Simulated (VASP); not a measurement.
# LaPt3 (Pm-3m) in VASP: further runs

Runs on LaPt3. Level: r2SCAN. Tasks: relaxation of cell and atoms.

Everything below comes from runs of VASP 6.6.1. Logs are shortened: lines on timing, memory, paths and dates and some standing lists are left out, and cuts for length are marked.

## 1. The cell of the first run

It takes space group Pm-3m (No. 221, cubic). Conventional cell: a = 4.215 Å, b = 4.215 Å, c = 4.215 Å, α = 90.00°, β = 90.00°, γ = 90.00°. La (site symmetry m-3m) has 12 Pt at 2.98 Å within 3.9 Å. Pt (site symmetry 4/mmm) has 4 La at 2.98 Å and 8 Pt at 2.98 Å within 3.9 Å.

## 2. Relaxation of cell and atoms, r2SCAN

Input file POSCAR:

```
LaPt3
1.0
    4.2148078521      0.0000000000      0.0000000000
    0.0000000000      4.2148078521      0.0000000000
    0.0000000000      0.0000000000      4.2148078521
La Pt
1 3
Direct
    0.0000000000      0.0000000000      0.0000000000
    0.0000000000      0.5000000000      0.5000000000
    0.5000000000      0.0000000000      0.5000000000
    0.5000000000      0.5000000000      0.0000000000
```

Input file INCAR.step1:

```
SYSTEM = LaPt3
ALGO = Normal ; EDIFF = 1E-4
ENCUT = 600 ; GGA = PE
ISMEAR = -1 ; LASPH = .True.
LCHARG = .False. ; LREAL = .False.
LWAVE = .True. ; NELM = 80
PREC = Accurate ; SIGMA = 0.05
```

Input file INCAR.step2:

```
SYSTEM = LaPt3
ALGO = Normal ; EDIFF = 1E-6
EDIFFG = -0.02 ; ENCUT = 600
IBRION = 2 ; ISIF = 3
ISMEAR = -1 ; ISTART = 1
LASPH = .True. ; LCHARG = .False.
LMIXTAU = .True. ; LREAL = .False.
LWAVE = .False. ; METAGGA = R2SCAN
NELM = 80 ; NSW = 80
PREC = Accurate ; SIGMA = 0.05
```

Input file KPOINTS:

```
k-points
0
Gamma
  5 5 5
  0 0 0
```

Potentials or basis: VASP PAW PBE potentials, release 64 (La, Pt).

Launch:

```bash
$ cat potpaw_PBE.64/La/POTCAR potpaw_PBE.64/Pt/POTCAR > POTCAR
$ cp INCAR.step1 INCAR
$ mpirun -np 1 vasp_std > vasp.out
$ cp INCAR.step2 INCAR
$ mpirun -np 1 vasp_std > vasp.out
```

OUTCAR:

```text
SYSTEM = LaPt3
   EDIFF = 1E-6
   EDIFFG = -0.02
   ENCUT = 600
   IBRION = 2
   ISIF = 3
   ISMEAR = -1
   ISTART = 1
   LASPH = .True.
   LREAL = .False.
   METAGGA = R2SCAN
   NELM = 80
   NSW = 80
   PREC = Accurate

 ion  position               nearest neighbor table
   1  0.000  0.000  0.000-   2 2.98   3 2.98   4 2.98   2 2.98   3 2.98   2 2.98   4 2.98   2 2.98
                             3 2.98   4 2.98   3 2.98   4 2.98
   2  0.000  0.500  0.500-   1 2.98   3 2.98   4 2.98   1 2.98   4 2.98   1 2.98   3 2.98   1 2.98
                             3 2.98   4 2.98   4 2.98   3 2.98
   3  0.500  0.000  0.500-   1 2.98   2 2.98   4 2.98   1 2.98   4 2.98   2 2.98   4 2.98   4 2.98
                             1 2.98   2 2.98   1 2.98   2 2.98
   4  0.500  0.500  0.000-   1 2.98   2 2.98   3 2.98   2 2.98   3 2.98   1 2.98   3 2.98   3 2.98
                             1 2.98   2 2.98   2 2.98   1 2.98

  LATTYP: Found a simple cubic cell.
 ALAT       =     4.2148078521

  Lattice vectors:

 A1 = (   4.2148078521,   0.0000000000,   0.0000000000)
 A2 = (   0.0000000000,   4.2148078521,   0.0000000000)
 A3 = (   0.0000000000,   0.0000000000,   4.2148078521)

Analysis of symmetry for initial positions (statically):
=====================================================================
 Subroutine PRICEL returns:
 Original cell was already a primitive cell.

 Routine SETGRP: Setting up the symmetry group for a
 simple cubic supercell.

 Subroutine GETGRP returns: Found 48 space group operations
 (whereof 48 operations were pure point group operations)
 out of a pool of 48 trial point group operations.

The static configuration has the point symmetry O_h .

Analysis of symmetry for dynamics (positions and initial velocities):
=====================================================================
 Subroutine PRICEL returns:
 Original cell was already a primitive cell.

 Routine SETGRP: Setting up the symmetry group for a
 simple cubic supercell.

 Subroutine GETGRP returns: Found 48 space group operations
 (whereof 48 operations were pure point group operations)
 out of a pool of 48 trial point group operations.

The dynamic configuration has the point symmetry O_h .

 Subroutine INISYM returns: Found 48 space group operations
 (whereof 48 operations are pure point group operations),
 and found     1 'primitive' translations

----------------------------------------------------------------------------------------

                                     Primitive cell

  volume of cell :      74.8744

  direct lattice vectors                    reciprocal lattice vectors
     4.214807852  0.000000000  0.000000000     0.237258740  0.000000000  0.000000000
     0.000000000  4.214807852  0.000000000     0.000000000  0.237258740  0.000000000
     0.000000000  0.000000000  4.214807852     0.000000000  0.000000000  0.237258740

  length of vectors
     4.214807852  4.214807852  4.214807852     0.237258740  0.237258740  0.237258740

  position of ions in fractional coordinates (direct lattice)
     0.000000000  0.000000000  0.000000000
     0.000000000  0.500000000  0.500000000
     0.500000000  0.000000000  0.500000000
     0.500000000  0.500000000  0.000000000

  ion indices of the primitive-cell ions
   primitive index   ion index
                 1           1
                 2           2
                 3           3
                 4           4

----------------------------------------------------------------------------------------

 KPOINTS: k-points

Automatic generation of k-mesh.
 Grid dimensions read from file:
 generate k-points for:    5    5    5

 Generating k-lattice:

  Cartesian coordinates                     Fractional coordinates (reciprocal lattice)
     0.047451748  0.000000000  0.000000000     0.200000000  0.000000000  0.000000000
     0.000000000  0.047451748  0.000000000     0.000000000  0.200000000  0.000000000
     0.000000000  0.000000000  0.047451748     0.000000000  0.000000000  0.200000000

  Length of vectors
     0.047451748  0.047451748  0.047451748

  Shift w.r.t. Gamma in fractional coordinates (k-lattice)
     0.000000000  0.000000000  0.000000000

 Subroutine IBZKPT returns following result:
 ===========================================

 Found     10 irreducible k-points:

 Following reciprocal coordinates:
            Coordinates               Weight
  0.000000  0.000000  0.000000      1.000000
  0.200000  0.000000  0.000000      6.000000
  0.400000  0.000000  0.000000      6.000000
  0.200000  0.200000  0.000000     12.000000
  0.400000  0.200000  0.000000     24.000000
  0.400000  0.400000  0.000000     12.000000
  0.200000  0.200000  0.200000      8.000000
  0.400000  0.200000  0.200000     24.000000
  0.400000  0.400000  0.200000     24.000000
  0.400000  0.400000  0.400000      8.000000
   k-points           NKPTS =     10   k-points in BZ     NKDIM =     10   number of bands    NBANDS=     24
   number of dos      NEDOS =    301   number of ions     NIONS =      4
   total plane-waves  NPLWV =  46656
   dimension x,y,z NGX =    36 NGY =   36 NGZ =   36
   dimension x,y,z NGXF=    72 NGYF=   72 NGZF=   72
   ions per type =               1   3
   NGX,Y,Z   is equivalent  to a cutoff of  14.20, 14.20, 14.20 a.u.
   NGXF,Y,Z  is equivalent  to a cutoff of  28.40, 28.40, 28.40 a.u.
 SYSTEM =  LaPt3
   PREC   = accura    normal or accurate (medium, high low for compatibility)
   ISTART =      1    job   : 0-new  1-cont  2-samecut
   ICHARG =      0    charge: 1-file 2-atom 10-const
   ISPIN  =      1    spin polarized calculation?
   LNONCOLLINEAR =      F non collinear calculations
   LSORBIT =      F    spin-orbit coupling
   LASPH  =      T    aspherical Exc in radial PAW
   ENCUT  =  600.0 eV  44.10 Ry    6.64 a.u.   8.42  8.42  8.42*2*pi/ulx,y,z
   NELM   =     80;   NELMIN=  2; NELMDL=  0     # of ELM steps
   EDIFF  = 0.1E-05   stopping-criterion for ELM
   LREAL  =      F    real-space projection
   EDIFFG = -.2E-01   stopping-criterion for IOM
   NSW    =     80    number of steps for IOM
   IBRION =      2    ionic relax: 0-MD 1-quasi-New 2-CG
   NFREE  =      1    steps in history (QN), initial steepest desc. (CG)
   ISIF   =      3    stress and relaxation
   ISYM   =      2    0-nonsym 1-usesym 2-fastsym
   POTIM  = 0.5000    time-step for ionic-motion
   TEBEG  =    0.0;   TEEND  =   0.0 temperature during run
   PSTRESS=    0.0 pullay stress
   NELECT =      41.0000    total number of electrons
   NUPDOWN=      -1.0000    fix difference up-down
   EMIN   =  10.00;   EMAX   =-10.00  energy-range for DOS
   EFERMI =   0.00;   METHOD = LEGACY
   ISMEAR =    -1;   SIGMA  =   0.05  broadening in eV -4-tet -1-fermi 0-gaus
   EFERMI_NEDOS =   21; number of points for ismear=-14 and -15
   IALGO  =     38    algorithm
   IMIX   =      4    mixing-type and parameters
     AMIX     =   0.40;   BMIX     =  1.00
     AMIX_MAG =   1.60;   BMIX_MAG =  1.00
  volume/ion in A,a.u.               =      18.72       126.32
  Fermi-wavevector in a.u.,A,eV,Ry     =   1.339343  2.530990 24.406654  1.793838
  Thomas-Fermi vector in A             =   2.467742
   LORBIT       =      0    0 simple, 1 ext, 2 COOP (PROOUT), +10 PAW based schemes
   METAGGA = R2SCAN    functional components
   LHFCALC =     F    Hartree Fock is set to
   AEXX    =    0.0000 exact exchange contribution
   IVDW    =     0    specifies the selected vdW correction
   LEPSILON=     F    determine dielectric tensor
   LRPA    =     F    only Hartree local field effects (RPA)
 conjugate gradient relaxation of ions
 non-spin polarized calculation
  energy-cutoff  :      600.00
  volume of cell :       74.87
 maximum number of plane-waves:      2517
 NGX is ok and might be reduce to    36
   NGX = 17   NGY = 17   NGZ = 17

 number of electron      41.0000000 magnetization

 Free energy of the ion-electron system (eV)
  ---------------------------------------------------
  ext. energy  EPLUGINS =         0.00000000
  ---------------------------------------------------
  free energy    TOTEN  =      -187.88820558 eV

  energy without entropy =     -187.86927961  energy(sigma->0) =     -187.87874259

 E-fermi :  10.0365     XC(G=0): -13.2426

 val. band max:        9.8876340831   @ k =   0.2000   0.2000   0.2000
 cond. band min:      10.0512147548   @ k =   0.4000   0.4000   0.2000
 fundamental gap:      0.1635806717
 Fermi energy:        10.0365072181

 k-point     1 :       0.0000    0.0000    0.0000
  band No.  band energies     occupation
      1     -22.4458      2.00000
      2      -5.8323      2.00000
      3      -5.8323      2.00000
      4      -5.8323      2.00000
      5       2.4425      2.00000
      6       4.3362      2.00000
[... 16 lines left out ...]
     23      12.7893      0.00000
     24      13.6730      0.00000

 k-point     2 :       0.2000    0.0000    0.0000
  band No.  band energies     occupation
      1     -22.4329      2.00000
      2      -6.0610      2.00000
      3      -5.8608      2.00000
      4      -5.8608      2.00000
      5       3.0035      2.00000
      6       4.7077      2.00000
[... 16 lines left out ...]
     23      12.9890      0.00000
     24      13.5787      0.00000

 k-point     3 :       0.4000    0.0000    0.0000
  band No.  band energies     occupation
      1     -22.4118      2.00000
      2      -6.3965      2.00000
      3      -5.9061      2.00000
      4      -5.9061      2.00000
      5       4.2843      2.00000
      6       5.3875      2.00000
[... 16 lines left out ...]
     23      12.4044      0.00000
     24      13.4597      0.00000

 k-point     4 :       0.2000    0.2000    0.0000
  band No.  band energies     occupation
      1     -22.4220      2.00000
      2      -6.1117      2.00000
      3      -5.9969      2.00000
      4      -5.8870      2.00000
      5       3.4764      2.00000
      6       4.9028      2.00000
[... 16 lines left out ...]
     23      13.2482      0.00000
     24      13.4123      0.00000

 k-point     5 :       0.4000    0.2000    0.0000
  band No.  band energies     occupation
      1     -22.4042      2.00000
      2      -6.3480      2.00000
      3      -6.0413      2.00000
      4      -5.9286      2.00000
      5       4.5838      2.00000
      6       5.5398      2.00000
[... 16 lines left out ...]
     23      12.9386      0.00000
     24      13.0476      0.00000

 k-point     6 :       0.4000    0.4000    0.0000
  band No.  band energies     occupation
      1     -22.3919      2.00000
      2      -6.2785      2.00000
      3      -6.2374      2.00000
      4      -5.9644      2.00000
      5       5.2410      2.00000
      6       5.6495      2.00000
[... 16 lines left out ...]
     23      12.1098      0.00000
     24      13.4827      0.00000

 k-point     7 :       0.2000    0.2000    0.2000
  band No.  band energies     occupation
      1     -22.4131      2.00000
      2      -6.1581      2.00000
      3      -5.9907      2.00000
      4      -5.9907      2.00000
      5       3.8128      2.00000
      6       5.0891      2.00000
[... 16 lines left out ...]
     23      12.1168      0.00000
     24      13.2449      0.00000

 k-point     8 :       0.4000    0.2000    0.2000
  band No.  band energies     occupation
      1     -22.3986      2.00000
      2      -6.3013      2.00000
      3      -6.0793      2.00000
      4      -5.9810      2.00000
      5       4.5840      2.00000
      6       5.3626      2.00000
[... 16 lines left out ...]
     23      12.6284      0.00000
     24      13.0296      0.00000

 k-point     9 :       0.4000    0.4000    0.2000
  band No.  band energies     occupation
      1     -22.3895      2.00000
      2      -6.2333      2.00000
      3      -6.1824      2.00000
      4      -6.0107      2.00000
      5       4.6700      2.00000
      6       5.0820      2.00000
[... 16 lines left out ...]
     23      12.2568      0.00000
     24      13.3318      0.00000

 k-point    10 :       0.4000    0.4000    0.4000
  band No.  band energies     occupation
      1     -22.3857      2.00000
      2      -6.1520      2.00000
      3      -6.0907      2.00000
      4      -6.0907      2.00000
      5       4.2403      2.00000
      6       4.3926      2.00000
[... 16 lines left out ...]
     23      12.1446      0.00000
     24      12.9702      0.00000

------------------------ aborting loop because EDIFF is reached ----------------------------------------

  FORCE on cell =-STRESS in cart. coord.  units (eV):
  Direction    XX          YY          ZZ          XY          YZ          ZX
  --------------------------------------------------------------------------------------
  -------------------------------------------------------------------------------------
  Total        0.0133288      0.0133288      0.0133288     -0.0000000     -0.0000000      0.0000000
  in kB        0.2852129      0.2852129      0.2852129     -0.0000000     -0.0000000      0.0000000
  external PRESSURE =       0.2852129 kB  Pullay stress =       0.0000000 kB

 VOLUME and BASIS-vectors are now :
 -----------------------------------------------------------------------------
  energy-cutoff  :      600.00
  volume of cell :       74.87
      direct lattice vectors                 reciprocal lattice vectors
     4.214807852  0.000000000  0.000000000     0.237258740  0.000000000  0.000000000
     0.000000000  4.214807852  0.000000000     0.000000000  0.237258740  0.000000000
     0.000000000  0.000000000  4.214807852     0.000000000  0.000000000  0.237258740

 POSITION                                       TOTAL-FORCE (eV/Angst)
 -----------------------------------------------------------------------------------
      0.00000      0.00000      0.00000         0.000000      0.000000      0.000000
      0.00000      2.10740      2.10740         0.000000      0.000000      0.000000
      2.10740      0.00000      2.10740         0.000000      0.000000      0.000000
      2.10740      2.10740      0.00000         0.000000      0.000000      0.000000
 -----------------------------------------------------------------------------------
    total drift:                                0.000000      0.000000      0.000000

  FREE ENERGIE OF THE ION-ELECTRON SYSTEM (eV)
  ---------------------------------------------------
  free  energy   TOTEN  =      -187.8882055835 eV

  energy  without entropy=     -187.8692796061  energy(sigma->0) =     -187.87874259

 reached required accuracy - stopping structural energy minimisation
```

Run time: 66 s. Hardware: 1 thread of Intel Xeon 6975P-C (Granite Rapids), shared host; peak memory 0.22 GiB.

Results:

```yaml
Free_energy: -187.8882 eV
Pressure_after_relaxing: 0.0 GPa
Band_gap_on_the_k_mesh: zero (an odd number of electrons rules out a gap without spin polarisation)
```

Final structure:
```yaml
crystal:
  lattice:
    - [4.21481, 0.00000, 0.00000]
    - [0.00000, 4.21481, 0.00000]
    - [0.00000, 0.00000, 4.21481]
  atoms:
    - { symbol: La, position: [0.00000, 0.00000, 0.00000] }
    - { symbol: Pt, position: [0.00000, 0.50000, 0.50000] }
    - { symbol: Pt, position: [0.50000, 0.00000, 0.50000] }
    - { symbol: Pt, position: [0.50000, 0.50000, 0.00000] }
```

Levels at points of the mesh, in eV from the Fermi level:
| k point | band 18 | band 19 | band 20 | band 21 | band 22 | band 23 |
| --- | --- | --- | --- | --- | --- | --- |
| (0.00, 0.00, 0.00) | 0.10 | 0.10 | 0.10 | 2.75 | 2.75 | 2.75 |

Caveat: the relaxation stopped at its first step, so nothing moved; the PAW data sets were made with another functional, which shifts forces and pressure a little; spin-orbit coupling is left out, which moves the levels of the heavy elements.

## 3. Relaxation of cell and atoms, r2SCAN

This run uses another cell than the first one, of 19.60 Å³/atom.

Input file POSCAR:

```
LaPt3
1.0
    4.2800000000      0.0000000000      0.0000000000
    0.0000000000      4.2800000000      0.0000000000
    0.0000000000      0.0000000000      4.2800000000
La Pt
1 3
Direct
    0.0000000000      0.0000000000      0.0000000000
    0.0000000000      0.5000000000      0.5000000000
    0.5000000000      0.0000000000      0.5000000000
    0.5000000000      0.5000000000      0.0000000000
```

Input file INCAR.step1:

```
PREC = Accurate ; ENCUT = 600
ISMEAR = -1 ; SIGMA = 0.05
LREAL = False ; LASPH = True
NELM = 60 ; GGA = PE
ALGO = Normal ; EDIFF = 1E-4
LWAVE = True ; LCHARG = False
```

Input file INCAR.step2:

```
PREC = Accurate ; ENCUT = 600
EDIFF = 1E-7 ; ISMEAR = -1
SIGMA = 0.05 ; LREAL = False
LASPH = True ; NELM = 60
ALGO = Normal ; ISIF = 3
LWAVE = False ; LCHARG = False
METAGGA = R2SCAN ; LMIXTAU = True
IBRION = 2 ; NSW = 80
EDIFFG = -0.02 ; ISTART = 1
```

Input file KPOINTS:

```
Automatic mesh
0
Gamma
  5 5 5
```

Potentials or basis: VASP PAW PBE potentials, release 64 (La, Pt).

Launch:

```bash
$ cat potpaw_PBE.64/La/POTCAR potpaw_PBE.64/Pt/POTCAR > POTCAR
$ cp INCAR.step1 INCAR
$ mpirun -np 1 vasp_std > vasp.out
$ cp INCAR.step2 INCAR
$ mpirun -np 1 vasp_std > vasp.out
```

Wall time 3.2 min (1 thread of Intel Xeon 6975P-C (Granite Rapids), shared host); peak memory 0.24 GiB.

It converged, with:

| Quantity | Value |
| --- | --- |
| Free energy | -187.8885 eV |
| Relaxed volume | 18.74 Å³/atom |
| Relaxed cell | a = 4.216 Å, b = 4.216 Å, c = 4.216 Å, α = 90.00°, β = 90.00°, γ = 90.00° |
| Space group after relaxing (to 0.1 Å) | Pm-3m (No. 221) |
| Energy gained by relaxing | 18.5 meV/atom |
| Ionic steps | 3 |
| Pressure after relaxing | -0.1 GPa |
| Band gap on the k mesh | zero (an odd number of electrons rules out a gap without spin polarisation) |

Step by step:
```
step  energy change (eV)  largest force (eV/Å)  pressure (GPa)  volume (Å³)
   1              0.0000                0.0000           -6.41        78.40
   2              0.1186                0.0000           13.11        69.83
   3             -0.0739                0.0000           -0.12        74.95
```

Final structure:
```
La Pt
1.0
     4.21616    0.00000    0.00000
     0.00000    4.21616    0.00000
     0.00000    0.00000    4.21616
La Pt
1 3
Cartesian
  0.0000 0.0000 0.0000
  0.0000 2.1081 2.1081
  2.1081 0.0000 2.1081
  2.1081 2.1081 0.0000
```

Levels at points of the mesh, in eV from the Fermi level:
```tsv
k point	band 18	band 19	band 20	band 21	band 22	band 23
(0.00, 0.00, 0.00)	0.10	0.10	0.10	2.75	2.75	2.75
```

Caveat: the PAW data sets were made with another functional, which shifts forces and pressure a little; spin-orbit coupling is left out, which moves the levels of the heavy elements.

The gap in the log of VASP goes by the Fermi energy; the results here count the filled bands.